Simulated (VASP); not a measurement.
Here is a VASP 6.6.1 calculation.

The input INCAR:

```
ALGO = Normal
BPARAM = 15.7
CPARAM = 0.0093
EDIFF = 1E-6
ENCUT = 520
ISIF = 2
ISMEAR = -1
ISPIN = 2
IVDW_NL = 2
LASPH = T
LCHARG = F
LMAXMIX = 4
LMIXTAU = T
LORBIT = 11
LREAL = F
LUSE_VDW = T
LWAVE = F
MAGMOM = 1 1 1 1 1 0 0
METAGGA = SCAN
NBANDS = 42
NELM = 100
PREC = Accurate
SIGMA = 0.05
```

KPOINTS

```
k-points
0
Gamma
  12 12 1
```

The input POSCAR:

```
Ni5C2
1.0
    2.4920000000      0.0000000000      0.0000000000
   -1.2460000000      2.1581353062      0.0000000000
    0.0000000000      0.0000000000     23.1860000000
Ni C
5 2
Direct
    0.0000000000      0.0000000000      0.2803415854
    0.3333333333      0.6666666667      0.3680669369
    0.6666666667      0.3333333333      0.4557922884
    0.0000000000      0.0000000000      0.5435176400
    0.3333333333      0.6666666667      0.6312429915
    0.3333333333      0.6666666667      0.7196584146
    0.6666666667      0.3333333333      0.7196584146
```

Potentials or basis: VASP PAW PBE potentials, release 64 (Ni, C).

The run is started by

```console
$ cat potpaw_PBE.64/Ni/POTCAR potpaw_PBE.64/C/POTCAR > POTCAR
$ mpirun -np 1 vasp_std > vasp.out
```

Predict the net moment.

3.79 μB per cell.

What does it give for the site moments?

Ni +0.80, +0.94, +0.62, +0.60; C -0.07, +0.08 μB.

Forces on the atoms (eV/Å):
```
Ni   0.000  0.000  0.396
Ni   0.000  0.000 -0.219
Ni   0.000  0.000  0.002
Ni   0.000  0.000  0.126
Ni   0.000  0.000 -0.591
C    0.000  0.000  0.324
C    0.000  0.000 -0.038
```

Caveat: the PAW data sets were made with another functional, which shifts forces and pressure a little.

The VASP run behind this (7 atoms in its input) took 49 min on one MPI rank of Intel Xeon Platinum 8488C (Sapphire Rapids). The host was shared with other jobs.
